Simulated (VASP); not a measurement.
# NaFe2O4 (P2/m) in VASP: single point with PBE

Aim: the single point of NaFe2O4 with PBE.

Program: VASP 6.6.1. These are calculated values, not measurements. Logs are shortened: lines on timing, memory, paths and dates and some standing lists are left out, and cuts for length are marked.

**1. Starting point**

It takes space group P2/m (No. 10, monoclinic). Conventional cell: a = 4.860 Å, b = 2.885 Å, c = 5.741 Å, α = 90.00°, β = 107.40°, γ = 90.00°. Na (site symmetry 2/m) has 6 O at 2.40 to 2.44 Å as nearest neighbours. Fe (site symmetry 2/m) is surrounded by 6 O at 1.90 Å. Fe (site symmetry 2/m) is surrounded by 6 O at 1.89 to 1.92 Å. Around O (site symmetry m) lie 3 Fe at 1.90 to 1.92 Å. O (site symmetry m) is surrounded by 3 Fe at 1.89 to 1.90 Å.

The cell comes from a database or a generator and needn't be the stable form of this composition.

**2. Single point, PBE**

Contents of INCAR:

```
ALGO = Fast ; EDIFF = 1E-7
ENCUT = 520 ; GGA = PE
ISIF = 2 ; ISMEAR = 0
LASPH = True ; LCHARG = True
LELF = True ; LREAL = False
LVHAR = True ; LWAVE = False
NBANDS = 32 ; NELM = 100
PREC = Accurate ; SIGMA = 0.1
```

Contents of KPOINTS:

```
k-points
0
Gamma
  12 8 8
```

Contents of POSCAR:

```
NaFe2O4
1.0
   -1.4424001201      2.4983102928     -0.0000000008
   -4.2084006005     -2.4297212196     -0.0447044982
    1.4428940656      0.8330552789      5.4941270710
Na Fe O
1 2 4
Direct
    0.5000000000      0.5000000000      0.0000000000
    0.0000000000      0.5000000000      0.5000000000
    0.5000000000      0.0000000000      0.5000000000
    0.0000000000      0.7722916618      0.3207475530
    0.5000000000      0.2752908052      0.3273583829
    0.5000000000      0.7247091948      0.6726416171
    0.0000000000      0.2277083382      0.6792524470
```

Potentials or basis: VASP PAW PBE potentials, release 64 (Na_pv, Fe, O).

The run is started by

```console
cat potpaw_PBE.64/Na_pv/POTCAR potpaw_PBE.64/Fe/POTCAR potpaw_PBE.64/O/POTCAR > POTCAR
mpirun -np 1 vasp_std > vasp.out
```

OUTCAR:

```text
EDIFF = 1E-7
   ENCUT = 520
   GGA = PE
   ISIF = 2
   ISMEAR = 0
   LASPH = True
   LREAL = False
   NELM = 100
   PREC = Accurate

 ion  position               nearest neighbor table
   1  0.500  0.500  0.000-
   2  0.000  0.500  0.500-   6 1.90   5 1.90   5 1.90   6 1.90   4 1.90   7 1.90   3 2.83   3 2.83
                             3 2.83   3 2.83
   3  0.500  0.000  0.500-   5 1.89   6 1.89   7 1.92   4 1.92   4 1.92   7 1.92   2 2.83   2 2.83
                             2 2.83   2 2.83
   4  0.000  0.772  0.321-   2 1.90   3 1.92   3 1.92
   5  0.500  0.275  0.327-   3 1.89   2 1.90   2 1.90
   6  0.500  0.725  0.673-   3 1.89   2 1.90   2 1.90
   7  0.000  0.228  0.679-   2 1.90   3 1.92   3 1.92

  LATTYP: Found a simple monoclinic cell.
 ALAT       =     4.8596480646
 B/A-ratio  =     0.5936232834
 C/A-ratio  =     1.1814020508
 COS(beta)  =    -0.2989935461

  Lattice vectors:

 A1 = (  -4.2084006005,  -2.4297212196,  -0.0447044982)
 A2 = (   1.4424001201,  -2.4983102928,   0.0000000008)
 A3 = (   1.4428940656,   0.8330552789,   5.4941270710)

Analysis of symmetry for initial positions (statically):
=====================================================================
 Subroutine PRICEL returns:
 Original cell was already a primitive cell.

 Routine SETGRP: Setting up the symmetry group for a
 simple monoclinic supercell.

 Subroutine GETGRP returns: Found  4 space group operations
 (whereof  4 operations were pure point group operations)
 out of a pool of  4 trial point group operations.

The static configuration has the point symmetry C_2h.

Analysis of symmetry for dynamics (positions and initial velocities):
=====================================================================
 Subroutine PRICEL returns:
 Original cell was already a primitive cell.

 Routine SETGRP: Setting up the symmetry group for a
 simple monoclinic supercell.

 Subroutine GETGRP returns: Found  4 space group operations
 (whereof  4 operations were pure point group operations)
 out of a pool of  4 trial point group operations.

The dynamic configuration has the point symmetry C_2h.

 Subroutine INISYM returns: Found  4 space group operations
 (whereof  4 operations are pure point group operations),
 and found     1 'primitive' translations

----------------------------------------------------------------------------------------

                                     Primitive cell

  volume of cell :      76.8047

  direct lattice vectors                    reciprocal lattice vectors
    -1.442400120  2.498310293 -0.000000001    -0.173322226  0.300202902 -0.000000000
    -4.208400601 -2.429721220 -0.044704498    -0.178713545 -0.103180313  0.062579480
     1.442894066  0.833055279  5.494127071    -0.001454153 -0.000839555  0.182521731

  length of vectors
     2.884800240  4.859648065  5.741198190     0.346644453  0.215640672  0.182529455

  position of ions in fractional coordinates (direct lattice)
     0.500000000  0.500000000  0.000000000
     0.000000000  0.500000000  0.500000000
     0.500000000  1.000000000  0.500000000
     0.000000000  0.772291662  0.320747553
     0.500000000  0.275290805  0.327358383
     0.500000000  0.724709195  0.672641617
     0.000000000  0.227708338  0.679252447

  ion indices of the primitive-cell ions
   primitive index   ion index
                 1           1
                 2           2
                 3           3
                 4           4
                 5           5
                 6           6
                 7           7

----------------------------------------------------------------------------------------

 KPOINTS: k-points

Automatic generation of k-mesh.
 Grid dimensions read from file:
 generate k-points for:   12    8    8

 Generating k-lattice:

  Cartesian coordinates                     Fractional coordinates (reciprocal lattice)
    -0.014443519  0.025016908 -0.000000000     0.083333333  0.000000000 -0.000000000
    -0.022339193 -0.012897539  0.007822435    -0.000000000  0.125000000 -0.000000000
    -0.000181769 -0.000104944  0.022815216     0.000000000  0.000000000  0.125000000

  Length of vectors
     0.028887038  0.026955084  0.022816182

  Shift w.r.t. Gamma in fractional coordinates (k-lattice)
     0.000000000  0.000000000  0.000000000

 Subroutine IBZKPT returns following result:
 ===========================================

 Found    238 irreducible k-points:

 Following reciprocal coordinates:
            Coordinates               Weight
  0.000000  0.000000  0.000000      1.000000
  0.083333 -0.000000 -0.000000      2.000000
  0.166667 -0.000000  0.000000      2.000000
  0.250000 -0.000000 -0.000000      2.000000
  0.333333 -0.000000 -0.000000      2.000000
  0.416667 -0.000000  0.000000      2.000000
[... 16 lines left out ...]
  0.083333  0.375000  0.000000      4.000000
  0.166667  0.375000  0.000000      4.000000
 [... further k-points ...]
   k-points           NKPTS =    238   k-points in BZ     NKDIM =    238   number of bands    NBANDS=     32
   number of dos      NEDOS =    301   number of ions     NIONS =      7
   total plane-waves  NPLWV =  41472
   dimension x,y,z NGX =    24 NGY =   36 NGZ =   48
   dimension x,y,z NGXF=    48 NGYF=   72 NGZF=   96
   ions per type =               1   2   4
   NGX,Y,Z   is equivalent  to a cutoff of  13.83, 12.32, 13.90 a.u.
   NGXF,Y,Z  is equivalent  to a cutoff of  27.66, 24.63, 27.80 a.u.
 SYSTEM =  unknown system
   PREC   = accura    normal or accurate (medium, high low for compatibility)
   ISTART =      0    job   : 0-new  1-cont  2-samecut
   ICHARG =      2    charge: 1-file 2-atom 10-const
   ISPIN  =      1    spin polarized calculation?
   LNONCOLLINEAR =      F non collinear calculations
   LSORBIT =      F    spin-orbit coupling
   LASPH  =      T    aspherical Exc in radial PAW
   ENCUT  =  520.0 eV  38.22 Ry    6.18 a.u.   5.36  9.04 10.67*2*pi/ulx,y,z
   NELM   =    100;   NELMIN=  2; NELMDL= -5     # of ELM steps
   EDIFF  = 0.1E-06   stopping-criterion for ELM
   LREAL  =      F    real-space projection
   EDIFFG = 0.1E-05   stopping-criterion for IOM
   NSW    =      0    number of steps for IOM
   IBRION =     -1    ionic relax: 0-MD 1-quasi-New 2-CG
   NFREE  =      0    steps in history (QN), initial steepest desc. (CG)
   ISIF   =      2    stress and relaxation
   ISYM   =      2    0-nonsym 1-usesym 2-fastsym
   POTIM  = 0.5000    time-step for ionic-motion
   TEBEG  =    0.0;   TEEND  =   0.0 temperature during run
   PSTRESS=    0.0 pullay stress
   NELECT =      47.0000    total number of electrons
   NUPDOWN=      -1.0000    fix difference up-down
   EMIN   =  10.00;   EMAX   =-10.00  energy-range for DOS
   EFERMI =   0.00;   METHOD = LEGACY
   ISMEAR =     0;   SIGMA  =   0.10  broadening in eV -4-tet -1-fermi 0-gaus
   EFERMI_NEDOS =   21; number of points for ismear=-14 and -15
   IALGO  =     68    algorithm
   IMIX   =      4    mixing-type and parameters
     AMIX     =   0.40;   BMIX     =  1.00
     AMIX_MAG =   1.60;   BMIX_MAG =  1.00
  volume/ion in A,a.u.               =      10.97        74.04
  Fermi-wavevector in a.u.,A,eV,Ry     =   1.389883  2.626498 26.283392  1.931775
  Thomas-Fermi vector in A             =   2.513871
   LORBIT       =      0    0 simple, 1 ext, 2 COOP (PROOUT), +10 PAW based schemes
   GGA     = PE    functional components
   LHFCALC =     F    Hartree Fock is set to
   AEXX    =    0.0000 exact exchange contribution
   IVDW    =     0    specifies the selected vdW correction
   LEPSILON=     F    determine dielectric tensor
   LRPA    =     F    only Hartree local field effects (RPA)
 non-spin polarized calculation
 RMM-DIIS sequential band-by-band and
 Gauss-broadening in eV      SIGMA  =   0.10
  energy-cutoff  :      520.00
  volume of cell :       76.80
 maximum number of plane-waves:      2091
 NGX is ok and might be reduce to    24
   NGX = 11   NGY = 19   NGZ = 21

 number of electron      46.9999992 magnetization

 Free energy of the ion-electron system (eV)
  ---------------------------------------------------
  ext. energy  EPLUGINS =         0.00000000
  ---------------------------------------------------
  free energy    TOTEN  =       -46.69758163 eV

  energy without entropy =      -46.63380034  energy(sigma->0) =      -46.66569099

 E-fermi :   2.9057     XC(G=0): -10.4256

 val. band max:        2.9042548553   @ k =  -0.0000  -0.2500   0.2500
 cond. band min:       2.9061189793   @ k =   0.3333  -0.3750   0.2500
 fundamental gap:      0.0018641240
 Fermi energy:         2.9057195804

 k-point     1 :       0.0000    0.0000    0.0000
  band No.  band energies     occupation
      1     -20.0811      2.00000
      2     -20.0513      2.00000
      3     -20.0080      2.00000
      4     -17.1277      2.00000
      5     -15.5228      2.00000
      6     -15.3521      2.00000
[... 24 lines left out ...]
     31      11.5368      0.00000
     32      12.0389      0.00000

 k-point     2 :       0.0833   -0.0000   -0.0000
  band No.  band energies     occupation
      1     -20.0768      2.00000
      2     -20.0495      2.00000
      3     -20.0238      2.00000
      4     -17.0652      2.00000
      5     -15.5038      2.00000
      6     -15.3523      2.00000
[... 24 lines left out ...]
     31      11.7182      0.00000
     32      12.2763      0.00000

 k-point     3 :       0.1667   -0.0000    0.0000
  band No.  band energies     occupation
      1     -20.0666      2.00000
      2     -20.0652      2.00000
      3     -20.0444      2.00000
      4     -16.8861      2.00000
      5     -15.4571      2.00000
      6     -15.3525      2.00000
[... 24 lines left out ...]
     31      12.1716      0.00000
     32      12.8800      0.00000

 k-point     4 :       0.2500   -0.0000   -0.0000
  band No.  band energies     occupation
      1     -20.1241      2.00000
      2     -20.0499      2.00000
      3     -20.0368      2.00000
      4     -16.6147      2.00000
      5     -15.4125      2.00000
      6     -15.3511      2.00000
[... 654 lines left out ...]
     31       9.8714      0.00000
     32      13.1582      0.00000

 k-point    23 :       0.0833    0.3750    0.0000
  band No.  band energies     occupation
      1     -20.0794      2.00000
      2     -20.0517      2.00000
      3     -20.0237      2.00000
      4     -16.6444      2.00000
      5     -16.0554      2.00000
      6     -15.2814      2.00000
[... 24 lines left out ...]
     31      10.0321      0.00000
     32      13.2605      0.00000

 k-point    24 :       0.1667    0.3750    0.0000
  band No.  band energies     occupation
      1     -20.0669      2.00000
      2     -20.0660      2.00000
      3     -20.0466      2.00000
      4     -16.4962      2.00000
      5     -15.9564      2.00000
      6     -15.2847      2.00000
[... 24 lines left out ...]
     31      10.4402      0.00000
     32      13.4932      0.00000

 [... further k-points ...]
[... 5 lines left out ...]
  --------------------------------------------------------------------------------------
  -------------------------------------------------------------------------------------
  Total        0.6716089      0.6564919      0.4105660      0.0130917      0.0123649      0.0214098
  in kB       14.0100419     13.6946945      8.5645768      0.2730989      0.2579361      0.4466167
  external PRESSURE =      12.0897710 kB  Pullay stress =       0.0000000 kB

 VOLUME and BASIS-vectors are now :
 -----------------------------------------------------------------------------
  energy-cutoff  :      520.00
  volume of cell :       76.80
      direct lattice vectors                 reciprocal lattice vectors
    -1.442400120  2.498310293 -0.000000001    -0.173322226  0.300202902 -0.000000000
    -4.208400601 -2.429721220 -0.044704498    -0.178713545 -0.103180313  0.062579480
     1.442894066  0.833055279  5.494127071    -0.001454153 -0.000839555  0.182521731

 POSITION                                       TOTAL-FORCE (eV/Angst)
 -----------------------------------------------------------------------------------
     -2.82540      0.03429     -0.02235        -0.000000      0.000000      0.000000
     -1.38275     -0.79833      2.72471        -0.000000      0.000000      0.000000
      0.00025      1.66568      2.74706        -0.000000      0.000000      0.000000
     -2.78731     -1.60925      1.72770        -0.006036     -0.003485     -0.116701
     -1.40739      0.85298      1.78624        -0.000992     -0.000573     -0.132568
     -2.80052      0.04866      3.66318         0.000992      0.000573      0.132568
      0.02180      0.01259      3.72172         0.006036      0.003485      0.116701
 -----------------------------------------------------------------------------------
    total drift:                                0.000000      0.000000     -0.000000

  FREE ENERGIE OF THE ION-ELECTRON SYSTEM (eV)
  ---------------------------------------------------
  free  energy   TOTEN  =       -46.6975816316 eV

  energy  without entropy=      -46.6338003421  energy(sigma->0) =      -46.66569099
```

It took 9.7 min on 1 thread of AMD EPYC 9R14 (Zen 4), shared host; peak memory 0.54 GiB.

Results:

| Item | Value |
| --- | --- |
| Free energy | -46.6976 eV |
| Pressure | 1.2 GPa |
| Largest force | 0.133 eV/Å |
| Band gap on the k mesh | none (metal or under the smearing width) |

Forces on the atoms (eV/Å):
```
Na   0.000  0.000  0.000
Fe   0.000  0.000  0.000
Fe   0.000  0.000  0.000
O   -0.006 -0.003 -0.117
O   -0.001 -0.001 -0.133
O    0.001  0.001  0.133
O    0.006  0.003  0.117
```

Stress tensor (GPa, compression positive):
```
1.40 0.03 0.04
0.03 1.37 0.03
0.04 0.03 0.86
```

Levels at points of the mesh, in eV from the Fermi level:
```tsv
k point	band 20	band 21	band 22	band 23	band 24	band 25	band 26	band 27
(0.00, 0.00, 0.00)	-1.14	-1.03	-0.91	-0.41	-0.07	0.18	2.31	2.54
(0.50, 0.00, 0.00)	-0.66	-0.57	-0.37	-0.30	0.16	0.18	1.96	2.03
(0.00, 0.50, 0.00)	-0.66	-0.54	-0.30	-0.21	0.13	0.13	1.88	1.98
(0.50, 0.50, 0.00)	-0.93	-0.82	-0.46	-0.43	-0.12	-0.09	2.05	2.20
(0.00, 0.00, 0.50)	-1.14	-1.02	-0.86	-0.41	-0.05	0.32	2.24	2.54
(0.50, 0.00, 0.50)	-0.68	-0.58	-0.38	-0.29	0.10	0.13	1.95	2.08
(0.00, 0.50, 0.50)	-0.71	-0.55	-0.30	-0.22	0.23	0.24	1.59	1.74
(0.50, 0.50, 0.50)	-0.99	-0.86	-0.46	-0.43	-0.13	-0.11	2.14	2.27
```

Caveat: an odd number of electrons without spin polarisation forces a metal; a magnetic or distorted state may lie lower; the run has no spin polarisation; semilocal functionals often make such compounds metallic where correlation or magnetic order opens a gap, which also shifts bond lengths. Spin polarisation is off, so any magnetic state and its effect on volume and gap are missing.
